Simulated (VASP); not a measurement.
## In4Hg2Se8S (a cell with a defect): single point with PBE

In4Hg2Se8S (a cell with a defect):

```
Se Hg In S
1.0
    -2.92454    2.91098    5.99273
     5.84027    0.00560   -0.00703
     2.93573    8.68818   -5.96539
Se Hg In S
8 2 4 1
Direct
  0.31622 0.42988 0.06301
  0.82110 0.42568 0.53231
  0.12562 0.06438 0.43980
  0.55312 0.06692 0.89417
  0.11420 0.82281 0.80219
  0.61136 0.79806 0.32713
  0.39404 0.62901 0.72941
  0.92943 0.60196 0.23131
  0.01373 0.99934 0.99675
  0.47685 0.02279 0.49530
  0.13325 0.25997 0.63177
  0.62587 0.21316 0.12667
  0.24859 0.50871 0.25371
  0.72806 0.50729 0.72880
  0.78221 0.62220 0.96437
```

The cell was built by a generator and needn't be a form met in nature.

```
Program             : VASP 6.6.1
Task                : single point
Functional          : PBE
Potentials or basis : VASP PAW PBE potentials, release 64 (Se, Hg, In_d, S)
Cutoff              : 520 eV
k mesh              : 2 × 3 × 2
Occupations         : fermi-dirac, width 0.1 eV
Spin                : no spin polarisation
```

```json
{
 "Pressure": "3.4 GPa",
 "Largest force": "3.545 eV/Å",
 "Band gap on the k mesh": "none (metal or under the smearing width)"
}
```

Forces in eV/Å, atoms in the order of the input:
```
Se  -1.897 -1.340  0.475
Se  -0.568 -0.250  0.016
Se   0.479 -0.538  0.536
Se  -0.082  0.406  0.092
Se   0.355 -0.104  0.449
Se   1.285 -0.128 -0.098
Se   0.205 -0.062  0.995
Se   0.224  0.631 -0.793
Hg   2.758  1.513  1.633
Hg  -0.495  0.303  0.304
In  -0.527 -0.353 -0.333
In  -0.322 -0.054 -0.633
In  -0.201  1.082 -1.234
In   0.242  0.322 -0.721
S   -1.456 -1.428 -0.689
```

Stress tensor (GPa, compression positive):
```
 3.15  1.33  0.14
 1.33  3.84 -0.01
 0.14 -0.01  3.35
```

Levels at points of the mesh, in eV from the Fermi level:
| k point | band 61 | band 62 | band 63 | band 64 | band 65 | band 66 | band 67 | band 68 | band 69 | band 70 |
| --- | --- | --- | --- | --- | --- | --- | --- | --- | --- | --- |
| (0.00, 0.00, 0.00) | -1.09 | -0.76 | -0.47 | -0.41 | -0.17 | 0.09 | 0.17 | 1.52 | 1.77 | 2.17 |
| (0.50, 0.00, 0.00) | -1.34 | -1.16 | -0.83 | -0.38 | -0.33 | -0.06 | 1.20 | 1.35 | 1.47 | 2.05 |
| (0.00, 0.00, 0.50) | -1.06 | -0.92 | -0.81 | -0.39 | -0.01 | 0.11 | 0.94 | 1.32 | 1.83 | 2.26 |
| (0.50, 0.00, 0.50) | -1.38 | -1.29 | -1.17 | -0.45 | -0.24 | 0.21 | 0.88 | 1.29 | 1.59 | 2.14 |

It took 11 min on 1 thread of Intel(R) Xeon(R) Platinum 8488C (Sapphire Rapids), on a shared host, peak memory 0.59 GiB.

Caveat: the k mesh is coarse (spacing up to 0.48 Å⁻¹), so the values aren't converged. Spin-orbit coupling is left out, which matters for the levels of Hg.
